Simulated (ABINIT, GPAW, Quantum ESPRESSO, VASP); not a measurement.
# Code comparison for Ga (P1, 4 atoms in the cell)

Self-consistent single point, at a second geometry (atoms moved at random). First geometry:

```
CELL_PARAMETERS angstrom
      2.26000    -3.83000     0.00000
      2.26000     3.83000     0.00000
      0.00000     0.00000     4.53000
ATOMIC_POSITIONS crystal
  Ga 0.15490 0.84510 0.91900
  Ga 0.34510 0.65490 0.41900
  Ga 0.65490 0.34510 0.58100
  Ga 0.84510 0.15490 0.08100
```

Second geometry:
```
Ga
1.0
    2.26000    -3.83000     0.00000
    2.26000     3.83000     0.00000
    0.00000     0.00000     4.53000
Ga
4
Cartesian
  2.19825   2.64639   4.15272
  2.28763   1.24764   1.91291
  2.32220  -1.20647   2.57920
  2.23192  -2.68755   0.41518
```

Shared settings, as Quantum ESPRESSO writes them: occupations = smearing; smearing = gaussian; degauss = 0.019992 Ry; K_POINTS = automatic 4 4 4 0 0 0. Potentials and cutoffs stand in the table.

| code | model | ΔF from the first geometry (meV/atom) | pressure (GPa) | largest force (eV/Å) | cutoff |
|---|---|---|---|---|---|
| Quantum ESPRESSO | PBE, PseudoDojo standard norm-conserving (PBE) pseudopotentials | 10.2 | 2.29 | 0.444 | 80 Ry |
| ABINIT | PBE, PAW (JTH v2.0 PBE PAW) | 10.2 | 2.28 | 0.439 | 20 Ha |
| GPAW | PBE, GPAW PAW datasets PBE (gpaw-data 1.0.1) | 11.1 | 2.94 | 0.454 | 550 eV |
| VASP | PBE, VASP's PBE PAW potentials (set 64) | 10.2 | 2.21 | 0.439 | 300 eV |

Size of the force on each atom (eV/Å): Sizes of forces hide their directions.

```csv
code,Ga1,Ga2,Ga3,Ga4
Quantum ESPRESSO,0.405,0.157,0.386,0.444
ABINIT,0.399,0.159,0.384,0.439
GPAW,0.413,0.182,0.414,0.454
VASP,0.400,0.161,0.387,0.439
```

The spread over the programs that give each value: ΔF from the first geometry within 0.9 meV/atom; pressure within 0.73 GPa; largest force within 0.015 eV/Å.

The shared mesh is coarse (it stands for a supercell whose shortest vector is 18 Å), so the values are not converged in it.

VASP's run is marked for a possible Pulay error in its stress at this cutoff; no cutoff test was made.

The starting cell has typed, rounded lattice constants, without a prior relaxation at this level. For this run, on top of that: atoms moved at random.

Left out of this page: unnamed code, CP2K, FLEUR and SIESTA (not drawn, or without a comparable value).
